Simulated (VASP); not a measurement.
Runs of VASP 6.6.1 on CuF. The structure is tetragonal, space group P4/mmm (No. 123). Conventional cell: a = 2.471 Å, b = 2.471 Å, c = 3.417 Å, α = 90.00°, β = 90.00°, γ = 90.00°. Cu (site symmetry 4/mmm) has 8 F at 2.44 Å and 4 Cu at 2.47 Å as nearest neighbours. F (site symmetry 4/mmm) has 8 Cu at 2.44 Å and 4 F at 2.47 Å as nearest neighbours. The cell was built by a generator and needn't be a form met in nature.

```tsv
task	level	U	cell	cutoff (eV)	smearing	gap on the mesh (eV)	pressure (GPa)	relaxed volume (Å³/atom)
relaxation of cell and atoms	r2SCAN+D4	-	relaxed	600	gaussian 0.05 eV	none	-0.1	10.17
relaxation of cell and atoms	PBE	-	relaxed	600	gaussian 0.05 eV	none	-0.1	10.86
relaxation of cell and atoms	SCAN	-	relaxed	600	gaussian 0.05 eV	none	0.0	10.17
single point	PBE	-	as given	520	fermi-dirac 0.05 eV	none	(a)	-
density of states	r2SCAN+D3(BJ)+U	Cu d U = 3 eV	as given	520	tetrahedron	none	-5.8	-
relaxation of cell and atoms	r2SCAN	-	relaxed	600	gaussian 0.05 eV	none	-0.1	10.27
```

Alike in all rows: potentials or basis VASP PAW PBE potentials, release 64 (Cu, F); no spin polarisation; k mesh 11 × 11 × 8.

Q: Fill in the values left out.

A: (a) 4.3.

Caveats: the run has no spin polarisation; semilocal functionals often make such compounds metallic where correlation or magnetic order opens a gap, which also shifts bond lengths (some runs); the PAW data sets were made with another functional, which shifts forces and pressure a little (some runs); pairwise dispersion overbinds metals, which lowers pressure and volume (some runs); U without spin polarisation on a metal has little footing (some runs).

A k mesh can miss the band edges.

A gap of «none» marks a metal or a gap under the smearing width.

Not every run made on this cell is shown here.

Run times: 6 timed runs behind this (inputs of 2 atoms) took 36 s to 10 min of wall time each (median 7.6 min), on one MPI rank of Intel Xeon Platinum 8259CL (Skylake/Cascade Lake) or Intel Xeon Platinum 8559C (Emerald Rapids). For example: PBE single point, 36 s; PBE cell relaxation, 5.6 min; SCAN cell relaxation, 9.7 min; r2SCAN cell relaxation, 9.9 min; r2SCAN+D4 cell relaxation, 10 min. Launch command of the longest: `mpirun -np 1 vasp_std > vasp.out`. The times give a sense of scale, and aren't a controlled comparison. The hosts were shared with other jobs, which can slow a run.
